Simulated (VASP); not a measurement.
Here is the system:

```
CELL_PARAMETERS angstrom
      5.01127     0.00000     0.00000
     -2.50564     4.33989     0.00000
      0.00000     0.00000    29.29345
ATOMIC_POSITIONS crystal
  Fe 0.00000 0.00000 0.29171
  Fe 0.33333 0.66667 0.35828
  Fe 0.66667 0.33333 0.43028
  Fe 0.00000 0.00000 0.50000
  Fe 0.33333 0.66667 0.56972
  Fe 0.66667 0.33333 0.64172
  Fe 0.00000 0.00000 0.70829
  Ni 0.49872 0.50128 0.29120
  Ni 0.49872 0.99743 0.29120
  Ni 0.00257 0.50128 0.29120
  Ni 0.83295 0.16705 0.36028
  Ni 0.83295 0.66591 0.36028
  Ni 0.33409 0.16705 0.36028
  Ni 0.16680 0.83320 0.42991
  Ni 0.16680 0.33360 0.42991
  Ni 0.66640 0.83320 0.42991
  Ni 0.50000 0.50000 0.50000
  Ni 0.50000 0.00000 0.50000
  Ni 0.00000 0.50000 0.50000
  Ni 0.83320 0.16680 0.57009
  Ni 0.83320 0.66640 0.57009
  Ni 0.33360 0.16680 0.57009
  Ni 0.16705 0.83295 0.63972
  Ni 0.16705 0.33409 0.63972
  Ni 0.66591 0.83295 0.63972
  Ni 0.50128 0.49872 0.70880
  Ni 0.50128 0.00257 0.70880
  Ni 0.99743 0.49872 0.70880
```
Starting moments (μB, in the order of the record's atoms Fe Fe Fe Fe Fe Fe Fe Ni Ni Ni Ni Ni Ni Ni Ni Ni Ni Ni Ni Ni Ni Ni Ni Ni Ni Ni Ni Ni): 3.0 3.0 3.0 3.0 3.0 3.0 3.0 0.7 0.7 0.7 0.7 0.7 0.7 0.7 0.7 0.7 0.7 0.7 0.7 0.7 0.7 0.7 0.7 0.7 0.7 0.7 0.7 0.7.

Method: PBE GGA, VASP's PBE PAW potentials (set 64) (plane waves; VASP). Settings: PREC = Normal, LREAL = Auto, 400 eV cut-off, 7×7×1 Γ-centred mesh, first-order Methfessel-Paxton smearing of 0.10 eV, potentials Fe Ni.

### Question
What does the run give for the cell moment, energy per atom (σ→0), band gap (on the k-mesh) with the smallest direct gap where there is one?

### Answer

The band gap (on the k-mesh) comes out as none (metal, semimetal or under 0.01 eV), the cell moment is 33.77 μB and the energy per atom (σ→0) comes out as -6.056 eV/atom.

### Question
Give the moment on each site (PAW-sphere projection).

### Answer

```csv
site,moment (μB)
Fe1,2.96
Fe2,2.90
Fe3,2.91
Fe4,2.91
Fe5,2.91
Fe6,2.90
Fe7,2.96
Ni8,0.63
Ni9,0.63
Ni10,0.63
Ni11,0.67
Ni12,0.67
Ni13,0.67
Ni14,0.65
Ni15,0.65
Ni16,0.65
Ni17,0.65
Ni18,0.65
Ni19,0.65
Ni20,0.65
Ni21,0.65
Ni22,0.65
Ni23,0.67
Ni24,0.67
Ni25,0.67
Ni26,0.63
Ni27,0.63
Ni28,0.63
```

Only differences to runs with the same potentials and settings are physical.

The cell is a thin slab with vacuum, built from Ni3Fe (L1_2): (111) face.
